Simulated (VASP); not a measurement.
# KNbF3 (Pm-3m) in VASP: further runs

The runs below take KNbF3 through single point, relaxation of cell and atoms, with PBEsol.

Everything below comes from runs of VASP 6.6.1. Logs are shortened: lines on timing, memory, paths and dates and some standing lists are left out, and cuts for length are marked.

### 1 The cell of the first run

The structure is cubic, space group Pm-3m (No. 221). Conventional cell: a = 4.265 Å, b = 4.265 Å, c = 4.265 Å, α = 90.00°, β = 90.00°, γ = 90.00°. Within 4.0 Å of K (site symmetry m-3m) lie 12 F at 3.02 Å and 8 Nb at 3.69 Å. Within 2.8 Å of Nb (site symmetry m-3m) lie 6 F at 2.13 Å. Within 2.8 Å of F (site symmetry 4/mmm) lie 2 Nb at 2.13 Å.

### 2 Single point, PBEsol

The input, INCAR:

```
SYSTEM = KNbF3
PREC     = Accurate       ! precision mode
ENCUT    = 520            ! plane-wave cutoff, eV
EDIFF    = 1E-6           ! SCF threshold, eV
ISMEAR   = -1             ! smearing method
SIGMA    = 0.02           ! smearing width, eV
LREAL    = .FALSE.        ! projectors in reciprocal space
LASPH    = .TRUE.         ! aspherical terms in the spheres
NELM     = 80             ! most SCF steps
ALGO     = Normal         ! electronic algorithm
ISIF     = 2              ! what is computed and relaxed
LWAVE    = .FALSE.        ! write WAVECAR
LCHARG   = .FALSE.        ! write CHGCAR
GGA      = PS             ! functional
NBANDS   = 30             ! bands
```

The input, KPOINTS:

```
Automatic mesh
0
G
  6 6 6
  0 0 0
```

The input, POSCAR:

```
KNbF3
1.0
    4.2653994151      0.0000000000      0.0000000000
    0.0000000000      4.2653994151      0.0000000000
    0.0000000000      0.0000000000      4.2653994151
K Nb F
1 1 3
Direct
    0.0000000000      0.0000000000      0.0000000000
    0.5000000000      0.5000000000      0.5000000000
    0.5000000000      0.5000000000      0.0000000000
    0.5000000000      0.0000000000      0.5000000000
    0.0000000000      0.5000000000      0.5000000000
```

Potentials or basis: VASP PAW PBE potentials, release 64 (K_sv, Nb_sv, F).

Run with:

```
$ cat potpaw_PBE.64/K_sv/POTCAR potpaw_PBE.64/Nb_sv/POTCAR potpaw_PBE.64/F/POTCAR > POTCAR
$ mpirun -np 1 vasp_std > vasp.out
```

OUTCAR:

```text
SYSTEM = KNbF3
   PREC = Accurate
   ENCUT = 520
   EDIFF = 1E-6
   ISMEAR = -1
   LREAL = .FALSE.
   LASPH = .TRUE.
   NELM = 80
   ISIF = 2
   GGA = PS

 ion  position               nearest neighbor table
   1  0.000  0.000  0.000-
   2  0.500  0.500  0.500-   3 2.13   4 2.13   5 2.13   3 2.13   4 2.13   5 2.13
   3  0.500  0.500  0.000-   2 2.13   2 2.13
   4  0.500  0.000  0.500-   2 2.13   2 2.13
   5  0.000  0.500  0.500-   2 2.13   2 2.13

  LATTYP: Found a simple cubic cell.
 ALAT       =     4.2653994151

  Lattice vectors:

 A1 = (   4.2653994151,   0.0000000000,   0.0000000000)
 A2 = (   0.0000000000,   4.2653994151,   0.0000000000)
 A3 = (   0.0000000000,   0.0000000000,   4.2653994151)

Analysis of symmetry for initial positions (statically):
=====================================================================
 Subroutine PRICEL returns:
 Original cell was already a primitive cell.

 Routine SETGRP: Setting up the symmetry group for a
 simple cubic supercell.

 Subroutine GETGRP returns: Found 48 space group operations
 (whereof 48 operations were pure point group operations)
 out of a pool of 48 trial point group operations.

The static configuration has the point symmetry O_h .

Analysis of symmetry for dynamics (positions and initial velocities):
=====================================================================
 Subroutine PRICEL returns:
 Original cell was already a primitive cell.

 Routine SETGRP: Setting up the symmetry group for a
 simple cubic supercell.

 Subroutine GETGRP returns: Found 48 space group operations
 (whereof 48 operations were pure point group operations)
 out of a pool of 48 trial point group operations.

The dynamic configuration has the point symmetry O_h .

 Subroutine INISYM returns: Found 48 space group operations
 (whereof 48 operations are pure point group operations),
 and found     1 'primitive' translations

----------------------------------------------------------------------------------------
[... 86 lines left out ...]
   ISTART =      0    job   : 0-new  1-cont  2-samecut
   ICHARG =      2    charge: 1-file 2-atom 10-const
   ISPIN  =      1    spin polarized calculation?
   LNONCOLLINEAR =      F non collinear calculations
   LSORBIT =      F    spin-orbit coupling
   LASPH  =      T    aspherical Exc in radial PAW
   ENCUT  =  520.0 eV  38.22 Ry    6.18 a.u.   7.93  7.93  7.93*2*pi/ulx,y,z
   NELM   =     80;   NELMIN=  2; NELMDL= -5     # of ELM steps
   EDIFF  = 0.1E-05   stopping-criterion for ELM
   LREAL  =      F    real-space projection
   EDIFFG = 0.1E-04   stopping-criterion for IOM
   NSW    =      0    number of steps for IOM
   IBRION =     -1    ionic relax: 0-MD 1-quasi-New 2-CG
   NFREE  =      0    steps in history (QN), initial steepest desc. (CG)
   ISIF   =      2    stress and relaxation
   ISYM   =      2    0-nonsym 1-usesym 2-fastsym
   POTIM  = 0.5000    time-step for ionic-motion
   TEBEG  =    0.0;   TEEND  =   0.0 temperature during run
   PSTRESS=    0.0 pullay stress
   NELECT =      43.0000    total number of electrons
   NUPDOWN=      -1.0000    fix difference up-down
   EMIN   =  10.00;   EMAX   =-10.00  energy-range for DOS
   EFERMI =   0.00;   METHOD = LEGACY
   ISMEAR =    -1;   SIGMA  =   0.02  broadening in eV -4-tet -1-fermi 0-gaus
   EFERMI_NEDOS =   21; number of points for ismear=-14 and -15
   IALGO  =     38    algorithm
   IMIX   =      4    mixing-type and parameters
     AMIX     =   0.40;   BMIX     =  1.00
     AMIX_MAG =   1.60;   BMIX_MAG =  1.00
  volume/ion in A,a.u.               =      15.52       104.74
  Fermi-wavevector in a.u.,A,eV,Ry     =   1.344636  2.540993 24.599945  1.808045
  Thomas-Fermi vector in A             =   2.472613
   LORBIT       =      0    0 simple, 1 ext, 2 COOP (PROOUT), +10 PAW based schemes
   GGA     = PS    functional components
   LHFCALC =     F    Hartree Fock is set to
   AEXX    =    0.0000 exact exchange contribution
   IVDW    =     0    specifies the selected vdW correction
   LEPSILON=     F    determine dielectric tensor
   LRPA    =     F    only Hartree local field effects (RPA)
 non-spin polarized calculation
  energy-cutoff  :      520.00
  volume of cell :       77.60
 maximum number of plane-waves:      2176
 NGX is ok and might be reduce to    32
   NGX = 15   NGY = 15   NGZ = 15

 number of electron      42.9999957 magnetization

 Free energy of the ion-electron system (eV)
  ---------------------------------------------------
  ext. energy  EPLUGINS =         0.00000000
  ---------------------------------------------------
  free energy    TOTEN  =       -28.21251672 eV

  energy without entropy =      -28.19254108  energy(sigma->0) =      -28.20252890

 E-fermi :   6.1435     XC(G=0):  -9.8718

 val. band max:        6.1337391681   @ k =   0.3333   0.3333   0.1667
 cond. band min:       6.1457338483   @ k =   0.1667   0.1667   0.0000
 fundamental gap:      0.0119946803
 Fermi energy:         6.1435217702

 k-point     1 :       0.0000    0.0000    0.0000
  band No.  band energies     occupation
      1     -49.9414      2.00000
      2     -26.5319      2.00000
      3     -26.2010      2.00000
      4     -26.2010      2.00000
      5     -26.2010      2.00000
      6     -20.9128      2.00000
[... 649 lines left out ...]
     29      10.9785      0.00000
     30      12.5089      0.00000

------------------------ aborting loop because EDIFF is reached ----------------------------------------

  FORCE on cell =-STRESS in cart. coord.  units (eV):
  Direction    XX          YY          ZZ          XY          YZ          ZX
  --------------------------------------------------------------------------------------
  -------------------------------------------------------------------------------------
  Total       -0.0984211     -0.0984211     -0.0984211     -0.0000000      0.0000000     -0.0000000
  in kB       -2.0319802     -2.0319802     -2.0319802     -0.0000000      0.0000000     -0.0000000
  external PRESSURE =      -2.0319802 kB  Pullay stress =       0.0000000 kB

 VOLUME and BASIS-vectors are now :
 -----------------------------------------------------------------------------
  energy-cutoff  :      520.00
  volume of cell :       77.60
      direct lattice vectors                 reciprocal lattice vectors
     4.265399415  0.000000000  0.000000000     0.234444633  0.000000000  0.000000000
     0.000000000  4.265399415  0.000000000     0.000000000  0.234444633  0.000000000
     0.000000000  0.000000000  4.265399415     0.000000000  0.000000000  0.234444633

 POSITION                                       TOTAL-FORCE (eV/Angst)
 -----------------------------------------------------------------------------------
      0.00000      0.00000      0.00000         0.000000      0.000000      0.000000
      2.13270      2.13270      2.13270         0.000000      0.000000      0.000000
      2.13270      2.13270      0.00000         0.000000      0.000000      0.000000
      2.13270      0.00000      2.13270         0.000000      0.000000      0.000000
      0.00000      2.13270      2.13270         0.000000      0.000000      0.000000
 -----------------------------------------------------------------------------------
    total drift:                                0.000000     -0.000000     -0.000000

  FREE ENERGIE OF THE ION-ELECTRON SYSTEM (eV)
  ---------------------------------------------------
  free  energy   TOTEN  =       -28.2125167175 eV

  energy  without entropy=      -28.1925410783  energy(sigma->0) =      -28.20252890
```

stdout:

```text
POSCAR found type information on POSCAR K NbF
 POSCAR found :  3 types and       5 ions
 scaLAPACK will be used
 -----------------------------------------------------------------------------
|                                                                             |
|                                                                             |
|     You enforced a specific xc type in the INCAR file but a different       |
|     I HOPE YOU KNOW WHAT YOU ARE DOING!                                     |
|                                                                             |
 -----------------------------------------------------------------------------

 LDA part: xc-table for (Slater+PW92), standard interpolation
 POSCAR, INCAR and KPOINTS ok, starting setup
 FFT: planning ... GRIDC
 FFT: planning ... GRID_SOFT
 FFT: planning ... GRID
 WAVECAR not read
 entering main loop
```

Run time: 34 s. Hardware: 1 thread of Intel Xeon 8259CL, shared host; peak memory 0.2 GiB.

What came out:

```
Free energy            : -28.2125 eV
Pressure               : -0.2 GPa
Band gap on the k mesh : zero (an odd number of electrons rules out a gap without spin polarisation)
```

Caveat: the PAW data sets were made with another functional, which shifts forces and pressure a little; an odd number of electrons without spin polarisation forces a metal; a magnetic or distorted state may lie lower.

### 3 Relaxation of cell and atoms, PBEsol

This run uses another cell than the first one, of 17.22 Å³/atom.

The input, INCAR:

```
SYSTEM = KNbF3
ALGO = Normal
EDIFF = 1E-7
EDIFFG = -0.01
ENCUT = 600
GGA = PS
IBRION = 2
ISIF = 3
ISMEAR = -1
LASPH = .TRUE.
LCHARG = .FALSE.
LREAL = .FALSE.
LWAVE = .FALSE.
NELM = 100
NSW = 100
PREC = Accurate
SIGMA = 0.02
```

The input, KPOINTS:

```
k-points
0
G
  6 6 6
  0 0 0
```

Changes to POSCAR since step 2:

```diff
@@ -2,5 +2,5 @@
 1.0
-    4.2653994151      0.0000000000      0.0000000000
-    0.0000000000      4.2653994151      0.0000000000
-    0.0000000000      0.0000000000      4.2653994151
+    4.4154000000      0.0000000000      0.0000000000
+    0.0000000000      4.4154000000      0.0000000000
+    0.0000000000      0.0000000000      4.4154000000
 K Nb F
```

Potentials or basis: VASP PAW PBE potentials, release 64 (K_sv, Nb_sv, F).

Run with:

```
$ cat potpaw_PBE.64/K_sv/POTCAR potpaw_PBE.64/Nb_sv/POTCAR potpaw_PBE.64/F/POTCAR > POTCAR
$ mpirun -np 1 vasp_std > vasp.out
```

OUTCAR:

```text
SYSTEM = KNbF3
   EDIFF = 1E-7
   EDIFFG = -0.01
   ENCUT = 600
   GGA = PS
   IBRION = 2
   ISIF = 3
   ISMEAR = -1
   LASPH = .TRUE.
   LREAL = .FALSE.
   NELM = 100
   NSW = 100
   PREC = Accurate

 ion  position               nearest neighbor table
   1  0.000  0.000  0.000-
   2  0.500  0.500  0.500-   3 2.21   4 2.21   5 2.21   3 2.21   4 2.21   5 2.21
[... 1376 lines left out ...]
  --------------------------------------------------------------------------------------
  -------------------------------------------------------------------------------------
  Total        0.0141643      0.0141643      0.0141643      0.0000000      0.0000000     -0.0000000
  in kB        0.2937253      0.2937253      0.2937253      0.0000000      0.0000000     -0.0000000
  external PRESSURE =       0.2937253 kB  Pullay stress =       0.0000000 kB

 VOLUME and BASIS-vectors are now :
 -----------------------------------------------------------------------------
  energy-cutoff  :      600.00
  volume of cell :       77.26
      direct lattice vectors                 reciprocal lattice vectors
     4.259132146 -0.000000000  0.000000000     0.234789616 -0.000000000 -0.000000000
     0.000000000  4.259132146 -0.000000000     0.000000000  0.234789616  0.000000000
     0.000000000 -0.000000000  4.259132146    -0.000000000  0.000000000  0.234789616

 POSITION                                       TOTAL-FORCE (eV/Angst)
 -----------------------------------------------------------------------------------
      0.00000      0.00000      0.00000        -0.000000      0.000000      0.000000
      2.12957      2.12957      2.12957         0.000000     -0.000000      0.000000
      2.12957      2.12957     -0.00000        -0.000000      0.000000      0.000000
      2.12957     -0.00000      2.12957         0.000000     -0.000000      0.000000
      0.00000      2.12957      2.12957         0.000000     -0.000000      0.000000
 -----------------------------------------------------------------------------------
    total drift:                                0.000000      0.000000      0.000000

  FREE ENERGIE OF THE ION-ELECTRON SYSTEM (eV)
  ---------------------------------------------------
  free  energy   TOTEN  =       -28.2376229789 eV

  energy  without entropy=      -28.2177088453  energy(sigma->0) =      -28.22766591

 reached required accuracy - stopping structural energy minimisation
```

OSZICAR:

```text
N       E                     dE             d eps       ncg     rms          rms(c)
DAV:   1     0.487659891143E+03    0.48766E+03   -0.25922E+04  1000   0.188E+03
DAV:   2     0.298080288272E+01   -0.48468E+03   -0.47985E+03  1380   0.583E+02
DAV:   3    -0.286723205525E+02   -0.31653E+02   -0.31415E+02  1575   0.134E+02
[... 23 lines left out ...]
DAV:   8    -0.282376177784E+02   -0.28531E-04   -0.20471E-03  1750   0.390E-01    0.563E-02
DAV:   9    -0.282376301739E+02   -0.12396E-04   -0.27404E-04  1544   0.135E-01    0.310E-02
DAV:  10    -0.282376226679E+02    0.75061E-05   -0.20549E-05  1582   0.382E-02    0.179E-02
DAV:  11    -0.282376236228E+02   -0.95491E-06   -0.16833E-05  1684   0.367E-02    0.561E-03
DAV:  12    -0.282376230483E+02    0.57451E-06   -0.21945E-06  1637   0.131E-02    0.315E-03
DAV:  13    -0.282376229789E+02    0.69363E-07   -0.15659E-07   939   0.343E-03
   2 F= -.28237623E+02 E0= -.28227666E+02  d E =-.207682E+00
```

CONTCAR:

```text
KNbF3
   1.00000000000000
     4.2591321460898861   -0.0000000000000000    0.0000000000000000
     0.0000000000000000    4.2591321460898861   -0.0000000000000000
     0.0000000000000000   -0.0000000000000000    4.2591321460898861
  K               Nb              F
     1     1     3
Direct
     0.0000000000000000    0.0000000000000000    0.0000000000000000
     0.5000000000000000    0.5000000000000000    0.5000000000000000
     0.5000000000000000    0.5000000000000000    0.0000000000000000
     0.5000000000000000    0.0000000000000000    0.5000000000000000
     0.0000000000000000    0.5000000000000000    0.5000000000000000

  0.00000000E+00  0.00000000E+00  0.00000000E+00
  0.00000000E+00  0.00000000E+00  0.00000000E+00
  0.00000000E+00  0.00000000E+00  0.00000000E+00
  0.00000000E+00  0.00000000E+00  0.00000000E+00
  0.00000000E+00  0.00000000E+00  0.00000000E+00
```

Run time: 100 s. Hardware: 1 thread of Intel Xeon 8259CL, shared host; peak memory 0.24 GiB.

Results:

```yaml
Free_energy: -28.2376 eV
Relaxed_volume: 15.45 Å³/atom
Relaxed_cell: a = 4.259 Å, b = 4.259 Å, c = 4.259 Å, α = 90.00°, β = 90.00°, γ = 90.00°
Space_group_after_relaxing_to_0.1_Å: Pm-3m (No. 221)
Energy_gained_by_relaxing: 41.5 meV/atom
Ionic_steps: 2
Pressure_after_relaxing: 0.0 GPa
Band_gap_on_the_k_mesh: zero (an odd number of electrons rules out a gap without spin polarisation)
```

The path:
| step | energy change (eV) | largest force (eV/Å) | pressure (GPa) | volume (Å³) |
| --- | --- | --- | --- | --- |
| 1 | 0.0000 | 0.0000 | -6.83 | 86.08 |
| 2 | -0.2077 | 0.0000 | 0.03 | 77.26 |

Final structure:
```xyz
5
Lattice="4.2591 0.0000 0.0000 0.0000 4.2591 0.0000 0.0000 0.0000 4.2591" Properties=species:S:1:pos:R:3 pbc="T T T"
K     0.0000    0.0000    0.0000
Nb    2.1296    2.1296    2.1296
F     2.1296    2.1296    0.0000
F     2.1296    0.0000    2.1296
F     0.0000    2.1296    2.1296
```

Caveat: the PAW data sets were made with another functional, which shifts forces and pressure a little; an odd number of electrons without spin polarisation forces a metal; a magnetic or distorted state may lie lower.
